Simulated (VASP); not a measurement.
OSZICAR of a VASP run on Na2S (antifluorite):

OSZICAR:
```
       N       E                     dE             d eps       ncg     rms          rms(c)
DAV:   1     0.144366843678E+03    0.14437E+03   -0.10465E+04   448   0.145E+03
DAV:   2     0.162430217308E+01   -0.14274E+03   -0.14039E+03   478   0.362E+02
DAV:   3    -0.106040073355E+02   -0.12228E+02   -0.12176E+02   564   0.102E+02
DAV:   4    -0.108264529548E+02   -0.22245E+00   -0.22224E+00   508   0.141E+01
DAV:   5    -0.108313735538E+02   -0.49206E-02   -0.49194E-02   558   0.221E+00    0.365E+00
DAV:   6    -0.999649490119E+01    0.83488E+00   -0.19042E+00   482   0.654E+00    0.283E+00
DAV:   7    -0.994681209753E+01    0.49683E-01   -0.22399E-01   518   0.232E+00    0.190E+00
DAV:   8    -0.995635361313E+01   -0.95415E-02   -0.20660E-02   466   0.129E+00    0.685E-01
DAV:   9    -0.995633597391E+01    0.17639E-04   -0.35389E-04   580   0.149E-01    0.689E-01
DAV:  10    -0.995823565403E+01   -0.18997E-02   -0.22852E-02   454   0.703E-01    0.981E-01
DAV:  11    -0.995905668250E+01   -0.82103E-03   -0.30466E-03   448   0.291E-01    0.841E-01
DAV:  12    -0.995923264793E+01   -0.17597E-03   -0.75215E-05   550   0.624E-02    0.893E-01
DAV:  13    -0.995813912519E+01    0.10935E-02   -0.33400E-03   460   0.226E-01    0.233E-01
DAV:  14    -0.995818862158E+01   -0.49496E-04   -0.14832E-03   474   0.185E-01    0.204E-01
DAV:  15    -0.995821439601E+01   -0.25774E-04   -0.21478E-05   522   0.390E-02    0.251E-01
DAV:  16    -0.995811997327E+01    0.94423E-04   -0.14781E-04   448   0.456E-02    0.111E-01
DAV:  17    -0.995809905184E+01    0.20921E-04   -0.50401E-05   468   0.290E-02    0.391E-02
DAV:  18    -0.995809722815E+01    0.18237E-05   -0.23212E-06   556   0.686E-03    0.268E-02
DAV:  19    -0.995809623960E+01    0.98855E-06   -0.26113E-06   460   0.616E-03    0.131E-02
DAV:  20    -0.995809633685E+01   -0.97257E-07   -0.16479E-06   468   0.542E-03    0.338E-03
DAV:  21    -0.995809629752E+01    0.39329E-07   -0.37007E-08   302   0.108E-03
   1 F= -.99580963E+01 E0= -.99580963E+01  d E =-.173615E-11
```

Which electronic solver shows in the log?

It is blocked Davidson (ALGO = Normal, or the opening steps of other solvers). The INCAR had ALGO = Normal.

Can the final energy be trusted as converged?

The run converged. It stopped with EDIFF = 1E-7, NELM = 100 (PBE GGA, plane waves, VASP's PBE PAW potentials (set 64)).

The compound is Na2S in the antifluorite structure. This cell is one point of a volume scan, at 1.06 of the reference volume.
